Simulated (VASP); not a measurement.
Output of a VASP run:

OUTCAR:
```
 ion  position               nearest neighbor table
   1  0.000  0.000  0.000-   2 2.24   2 2.24   2 2.24   2 2.24   2 2.24   2 2.24
   2  0.500  0.500  0.500-   1 2.24   1 2.24   1 2.24   1 2.24   1 2.24   1 2.24
  LATTYP: Found a face centered cubic cell.
 ALAT       =     4.4809182306
 Subroutine PRICEL returns:
 Original cell was already a primitive cell.
 Subroutine GETGRP returns: Found 48 space group operations
The static configuration has the point symmetry O_h .
The dynamic configuration has the point symmetry O_h .
 Subroutine INISYM returns: Found 48 space group operations
 Subroutine IBZKPT returns following result:
 Found    145 irreducible k-points:

 Following reciprocal coordinates:
            Coordinates               Weight
  0.000000  0.000000  0.000000      1.000000
  0.062500  0.000000  0.000000      8.000000
  0.125000  0.000000  0.000000      8.000000
  0.187500  0.000000  0.000000      8.000000
  0.250000  0.000000  0.000000      8.000000
  0.312500  0.000000  0.000000      8.000000
  0.375000  0.000000  0.000000      8.000000
  0.437500  0.000000  0.000000      8.000000
  0.500000  0.000000  0.000000      4.000000
  0.062500  0.062500  0.000000      6.000000
  0.125000  0.062500  0.000000     24.000000
  0.187500  0.062500  0.000000     24.000000
  0.250000  0.062500  0.000000     24.000000
  0.312500  0.062500  0.000000     24.000000
  0.375000  0.062500  0.000000     24.000000
  0.437500  0.062500  0.000000     24.000000
  0.500000  0.062500  0.000000     24.000000
 -0.437500  0.062500  0.000000     24.000000
 -0.375000  0.062500  0.000000     24.000000
 -0.312500  0.062500  0.000000     24.000000
 -0.250000  0.062500  0.000000     24.000000
 -0.187500  0.062500  0.000000     24.000000
 -0.125000  0.062500  0.000000     24.000000
 -0.062500  0.062500  0.000000     12.000000
  0.125000  0.125000  0.000000      6.000000
  0.187500  0.125000  0.000000     24.000000
  0.250000  0.125000  0.000000     24.000000
  0.312500  0.125000  0.000000     24.000000
  0.375000  0.125000  0.000000     24.000000
  0.437500  0.125000  0.000000     24.000000
  0.500000  0.125000  0.000000     24.000000
 -0.437500  0.125000  0.000000     24.000000
 -0.375000  0.125000  0.000000     24.000000
 -0.312500  0.125000  0.000000     24.000000
 -0.250000  0.125000  0.000000     24.000000
 -0.187500  0.125000  0.000000     24.000000
 -0.125000  0.125000  0.000000     12.000000
  0.187500  0.187500  0.000000      6.000000
  0.250000  0.187500  0.000000     24.000000
  0.312500  0.187500  0.000000     24.000000
   k-points           NKPTS =    145   k-points in BZ     NKDIM =    145   number of bands    NBANDS=     12
   number of dos      NEDOS =    601   number of ions     NIONS =      2
   total plane-waves  NPLWV =  13824
   dimension x,y,z NGX =    24 NGY =   24 NGZ =   24
   dimension x,y,z NGXF=    48 NGYF=   48 NGZF=   48
   ions per type =               1   1
   PREC   = accura    normal or accurate (medium, high low for compatibility)
   ISTART =      0    job   : 0-new  1-cont  2-samecut
   ICHARG =      2    charge: 1-file 2-atom 10-const
   ISPIN  =      1    spin polarized calculation?
   LNONCOLLINEAR =      F non collinear calculations
   LSORBIT =      F    spin-orbit coupling
   INIWAV =      1    electr: 0-lowe 1-rand  2-diag
   ENCUT  =  520.0 eV  38.22 Ry    6.18 a.u.   5.89  5.89  5.89*2*pi/ulx,y,z
   NELM   =    100;   NELMIN=  2; NELMDL= -5     # of ELM steps
   EDIFF  = 0.1E-06   stopping-criterion for ELM
   LREAL  =      F    real-space projection
   NLSPLINE    = F    spline interpolate recip. space projectors
   LMAXMIX     =    4 max onsite mixed and CHGCAR
   VOSKOWN=      0    Vosko Wilk Nusair interpolation
   EDIFFG = 0.1E-05   stopping-criterion for IOM
   NSW    =      0    number of steps for IOM
   NBLOCK =      1;   KBLOCK =      1    inner block; outer block
   IBRION =     -1    ionic relax: 0-MD 1-quasi-New 2-CG
...
```

### OSZICAR
```
       N       E                     dE             d eps       ncg     rms          rms(c)
DAV:   1     0.131884752853E+03    0.13188E+03   -0.94837E+03  3488   0.146E+03
DAV:   2    -0.359149711452E+02   -0.16780E+03   -0.16055E+03  4000   0.509E+02
DAV:   3    -0.454267257332E+02   -0.95118E+01   -0.92601E+01  5276   0.978E+01
DAV:   4    -0.460443958111E+02   -0.61767E+00   -0.61383E+00  5264   0.241E+01
DAV:   5    -0.460769001604E+02   -0.32504E-01   -0.32408E-01  5508   0.426E+00    0.143E+01
DAV:   6    -0.353625524476E+02    0.10714E+02   -0.15132E+01  5544   0.476E+01    0.320E+00
DAV:   7    -0.360058566498E+02   -0.64330E+00   -0.55883E-01  4536   0.103E+01    0.151E+00
DAV:   8    -0.359144031133E+02    0.91454E-01   -0.28561E-01  4400   0.665E+00    0.980E-01
DAV:   9    -0.360567812981E+02   -0.14238E+00   -0.18943E-01  3808   0.466E+00    0.290E-01
DAV:  10    -0.360733805247E+02   -0.16599E-01   -0.21666E-02  4200   0.156E+00    0.229E-01
DAV:  11    -0.360735732212E+02   -0.19270E-03   -0.15940E-03  5264   0.368E-01    0.185E-01
DAV:  12    -0.360720357616E+02    0.15375E-02   -0.16449E-03  3896   0.492E-01    0.331E-02
DAV:  13    -0.360735298609E+02   -0.14941E-02   -0.57623E-04  3728   0.270E-01    0.170E-02
DAV:  14    -0.360736458938E+02   -0.11603E-03   -0.65252E-05  4368   0.931E-02    0.116E-02
DAV:  15    -0.360736913704E+02   -0.45477E-04   -0.33636E-05  3908   0.577E-02    0.138E-02
DAV:  16    -0.360736855327E+02    0.58377E-05   -0.69589E-06  4552   0.316E-02    0.463E-03
DAV:  17    -0.360736873682E+02   -0.18355E-05   -0.20476E-06  4072   0.176E-02    0.163E-03
DAV:  18    -0.360736866616E+02    0.70666E-06   -0.19424E-07  3004   0.429E-03    0.162E-03
DAV:  19    -0.360736875436E+02   -0.88200E-06   -0.15962E-07  2136   0.522E-03    0.247E-03
DAV:  20    -0.360736873863E+02    0.15727E-06   -0.69907E-08  2064   0.432E-03    0.910E-04
DAV:  21    -0.360736875459E+02   -0.15955E-06   -0.22797E-08  2008   0.161E-03    0.127E-03
DAV:  22    -0.360736876098E+02   -0.63949E-07   -0.86342E-09  2004   0.145E-03
   1 F= -.36073688E+02 E0= -.36073688E+02  d E =0.000000E+00
       N       E                     dE             ncg
```

### OUTCAR
```
------------------------ aborting loop because EDIFF is reached ----------------------------------------
  FORCE on cell =-STRESS in cart. coord.  units (eV):
  Direction    XX          YY          ZZ          XY          YZ          ZX
  --------------------------------------------------------------------------------------
  Total        0.0018329      0.0018329      0.0018329      0.0000000      0.0000000      0.0000000
  in kB        0.1305577      0.1305577      0.1305577      0.0000000      0.0000000      0.0000000
  external PRESSURE =       0.1305577 kB  Pullay stress =       0.0000000 kB
  volume of cell :       22.49
      direct lattice vectors                 reciprocal lattice vectors
     0.000000000  2.240459115  2.240459115    -0.223168545  0.223168545  0.223168545
     2.240459115  0.000000000  2.240459115     0.223168545 -0.223168545  0.223168545
     2.240459115  2.240459115  0.000000000     0.223168545  0.223168545 -0.223168545
 POSITION                                       TOTAL-FORCE (eV/Angst)
 -----------------------------------------------------------------------------------
      0.00000      0.00000      0.00000         0.000000      0.000000     -0.000000
      2.24046      2.24046      2.24046         0.000000      0.000000      0.000000
 -----------------------------------------------------------------------------------
    total drift:                                0.000000     -0.000000     -0.000000
  FREE ENERGIE OF THE ION-ELECTRON SYSTEM (eV)
  ---------------------------------------------------
  free  energy   TOTEN  =       -36.0736876098 eV

  energy  without entropy=      -36.0736876098  energy(sigma->0) =      -36.07368761

 total charge

# of ion       s       p       d       tot
------------------------------------------
    1        2.163   6.080   2.359  10.603
    2        0.894   1.537   0.000   2.431
--------------------------------------------------
tot          3.057   7.618   2.359  13.033
```
(Selected blocks of OUTCAR.)

POSCAR:
```
NbC
1
    0.0000000000     2.2404591153     2.2404591153
    2.2404591153     0.0000000000     2.2404591153
    2.2404591153     2.2404591153    -0.0000000000
Nb C
1 1
Direct
  0.0000000000   0.0000000000   0.0000000000
  0.5000000000   0.5000000000   0.5000000000
```

Task: Reconstruct the remaining input files.

Result: This is not unique; one that fits is the input of the run itself, r2SCAN meta-GGA, plane waves, VASP's PBE PAW potentials (set 64).

**KPOINTS_OPT**
```
k-points along high-symmetry lines
10
Line-mode
Reciprocal
  0.000000   0.000000   0.000000 ! GAMMA
  0.500000   0.000000   0.500000 ! X

  0.500000   0.000000   0.500000 ! X
  0.625000   0.250000   0.625000 ! U

  0.375000   0.375000   0.750000 ! K
  0.000000   0.000000   0.000000 ! GAMMA

  0.000000   0.000000   0.000000 ! GAMMA
  0.500000   0.500000   0.500000 ! L

  0.500000   0.500000   0.500000 ! L
  0.500000   0.250000   0.750000 ! W

  0.500000   0.250000   0.750000 ! W
  0.500000   0.000000   0.500000 ! X
```

File KPOINTS:
```
kpoints
0
Gamma
16 16 16
```

INCAR:
```
LMAXMIX=4   ! l cut-off of mixed one-centre charges
ISMEAR=-5   ! tetrahedra, Bloechl
LASPH=.TRUE.   ! aspherical one-centre terms
ALGO=Normal   ! blocked Davidson
METAGGA=R2SCAN
LWAVE=.FALSE.
LCHARG=.FALSE.
NELM=100
SYSTEM=NbC
ENCUT=520   ! plane-wave cut-off (eV)
EDIFF=1E-7   ! SCF stop (eV)
NEDOS=601
PREC=Accurate
LMIXTAU=.TRUE.
LREAL=.FALSE.
LORBIT=11
ISIF=2   ! forces and stress, cell fixed
```

POTCAR, in this order: Nb_sv C (PBE.64 set). Program: vasp_std.

For a metal the tetrahedron method with Blöchl corrections gives inexact stress and forces.

The compound is NbC in the rock salt structure. It was relaxed first. The electron count is odd and the run is not spin-polarised, which forces a metal.
